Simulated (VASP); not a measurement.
Level of theory: PBEsol GGA, VASP's PBE PAW potentials (set 64) (plane waves; VASP 6.6.1).

The input files of a VASP run:

KPOINTS:
```
Automatic mesh
0
Gamma
11 11 11
0 0 0
```

POSCAR:
```
Ba
1
   -2.4479624500     2.4479624500     2.4479624500
    2.4479624500    -2.4479624500     2.4479624500
    2.4479624500     2.4479624500    -2.4479624500
Ba
1
Direct
  0.0000000000   0.0000000000   0.0000000000
```

INCAR:
```
# general
SYSTEM  = Ba
PREC    = Accurate
ENCUT   = 520
LREAL   = F
LASPH   = T

# electronic loop
EDIFF   = 1E-7
NELM    = 100
ALGO    = Normal
LMAXMIX = 4

# smearing
ISMEAR  = 1
SIGMA   = 0.1

# functional
GGA     = PS

# ions
ISIF    = 2

# output
LWAVE   = F
LCHARG  = F
```

POTCAR, in this order: Ba_sv (PBE.64 set). Program: vasp_std.

The run wrote:

OUTCAR:
```
 ion  position               nearest neighbor table
   1  0.000  0.000  0.000-
  LATTYP: Found a body centered cubic cell.
 ALAT       =     4.8959249000
 Subroutine PRICEL returns:
 Original cell was already a primitive cell.
 Subroutine GETGRP returns: Found 48 space group operations
The static configuration has the point symmetry O_h .
The dynamic configuration has the point symmetry O_h .
 Subroutine INISYM returns: Found 48 space group operations
 Subroutine IBZKPT returns following result:
 Found     56 irreducible k-points:

 Following reciprocal coordinates:
            Coordinates               Weight
  0.000000  0.000000  0.000000      1.000000
  0.090909  0.000000  0.000000     12.000000
  0.181818  0.000000  0.000000     12.000000
  0.272727  0.000000  0.000000     12.000000
  0.363636  0.000000  0.000000     12.000000
  0.454545  0.000000  0.000000     12.000000
  0.090909  0.090909  0.000000     24.000000
  0.181818  0.090909  0.000000     48.000000
  0.272727  0.090909  0.000000     48.000000
  0.363636  0.090909 -0.000000     48.000000
  0.454545  0.090909  0.000000     24.000000
  0.181818  0.181818  0.000000     24.000000
  0.272727  0.181818 -0.000000     48.000000
  0.363636  0.181818  0.000000     48.000000
  0.272727  0.272727  0.000000     24.000000
  0.363636  0.272727  0.000000     24.000000
  0.090909  0.090909  0.090909      8.000000
  0.181818  0.090909  0.090909     24.000000
  0.272727  0.090909  0.090909     24.000000
  0.363636  0.090909  0.090909     24.000000
 -0.090909  0.090909  0.090909      6.000000
  0.181818  0.181818  0.090909     24.000000
  0.272727  0.181818  0.090909     48.000000
  0.363636  0.181818  0.090909     24.000000
 -0.181818  0.181818  0.090909     24.000000
...
```

File OSZICAR:
```
       N       E                     dE             d eps       ncg     rms          rms(c)
DAV:   1     0.565550491000E+02    0.56555E+02   -0.44024E+03  1008   0.929E+02
DAV:   2     0.754322309705E-01   -0.56480E+02   -0.55640E+02  1209   0.152E+02
DAV:   3    -0.211447676503E+01   -0.21899E+01   -0.21742E+01  1317   0.346E+01
DAV:   4    -0.215363326002E+01   -0.39156E-01   -0.39134E-01  1566   0.393E+00
DAV:   5    -0.215412601463E+01   -0.49275E-03   -0.49273E-03  1426   0.266E-01    0.174E+00
DAV:   6    -0.215204682541E+01    0.20792E-02   -0.31057E-03  1431   0.639E-01    0.103E+00
DAV:   7    -0.215090085970E+01    0.11460E-02   -0.63515E-03  1274   0.890E-01    0.427E-02
DAV:   8    -0.215099303777E+01   -0.92178E-04   -0.20925E-04  1496   0.106E-01    0.797E-03
DAV:   9    -0.215099588771E+01   -0.28499E-05   -0.38233E-06  1508   0.165E-02    0.300E-03
DAV:  10    -0.215099574954E+01    0.13817E-06   -0.21003E-07  1298   0.353E-03    0.122E-03
DAV:  11    -0.215099561775E+01    0.13179E-06   -0.44825E-08   775   0.176E-03    0.276E-04
DAV:  12    -0.215099555950E+01    0.58246E-07   -0.17946E-08   650   0.971E-04
   1 F= -.21509956E+01 E0= -.21515737E+01  d E =0.173443E-02
```

### OUTCAR
```
------------------------ aborting loop because EDIFF is reached ----------------------------------------
  FORCE on cell =-STRESS in cart. coord.  units (eV):
  Direction    XX          YY          ZZ          XY          YZ          ZX
  --------------------------------------------------------------------------------------
  Total       -0.0018377     -0.0018377     -0.0018377     -0.0000000      0.0000000      0.0000000
  in kB       -0.0501789     -0.0501789     -0.0501789     -0.0000000      0.0000000      0.0000000
  external PRESSURE =      -0.0501789 kB  Pullay stress =       0.0000000 kB
  volume of cell :       58.68
      direct lattice vectors                 reciprocal lattice vectors
    -2.447962450  2.447962450  2.447962450     0.000000000  0.204251499  0.204251499
     2.447962450 -2.447962450  2.447962450     0.204251499  0.000000000  0.204251499
     2.447962450  2.447962450 -2.447962450     0.204251499  0.204251499  0.000000000
 POSITION                                       TOTAL-FORCE (eV/Angst)
 -----------------------------------------------------------------------------------
      0.00000      0.00000      0.00000        -0.000000      0.000000     -0.000000
 -----------------------------------------------------------------------------------
    total drift:                                0.000000      0.000000      0.000000
  FREE ENERGIE OF THE ION-ELECTRON SYSTEM (eV)
  ---------------------------------------------------
  free  energy   TOTEN  =        -2.1509955595 eV

  energy  without entropy=       -2.1527299891  energy(sigma->0) =       -2.15157370
```
(Selected blocks of OUTCAR.)

File OUTCAR:
```
 val. band max:        1.7310708349   @ k =   0.1818   0.1818   0.1818

 cond. band min:       1.8229055160   @ k =  -0.4545   0.4545   0.2727


 Fermi energy:         1.7552547204

 k-point     1 :       0.0000    0.0000    0.0000
  band No.  band energies     occupation
      1     -26.9674      2.00000
      2     -11.8522      2.00000
      3     -11.8522      2.00000
      4     -11.8522      2.00000
      5      -1.0280      2.00000
      6       3.6625     -0.00000
      7       3.6625     -0.00000
      8       3.6625     -0.00000
      9       5.1989      0.00000

 k-point     2 :       0.0909    0.0000    0.0000
  band No.  band energies     occupation
      1     -26.9627      2.00000
      2     -11.9027      2.00000
      3     -11.8674      2.00000
      4     -11.8525      2.00000
      5      -0.8591      2.00000
      6       3.5250     -0.00000
      7       3.5881     -0.00000
      8       3.8351      0.00000
      9       4.9844      0.00000

 k-point     3 :       0.1818    0.0000    0.0000
  band No.  band energies     occupation
      1     -26.9500      2.00000
      2     -12.0342      2.00000
      3     -11.9078      2.00000
      4     -11.8536      2.00000
      5      -0.3984      2.00000
      6       3.2065     -0.00000
      7       3.2739     -0.00000
      8       4.3423      0.00000
      9       4.8278      0.00000

 k-point     4 :       0.2727    0.0000    0.0000
  band No.  band energies     occupation
      1     -26.9334      2.00000
      2     -12.1984      2.00000
      3     -11.9598      2.00000
      4     -11.8550      2.00000
      5       0.2025      2.00000
      6       2.8632     -0.00000
      7       2.9041     -0.00000
      8       4.9872      0.00000
      9       5.1511      0.00000

 k-point     5 :       0.3636    0.0000    0.0000
  band No.  band energies     occupation
      1     -26.9181      2.00000
      2     -12.3425      2.00000
      3     -12.0066      2.00000
...
```

Unless said otherwise, spin-orbit coupling is left out, though it shifts the bands of the heavy elements here.

The compound is Ba in the bcc structure. It was relaxed first, which changed the volume by -7 %.
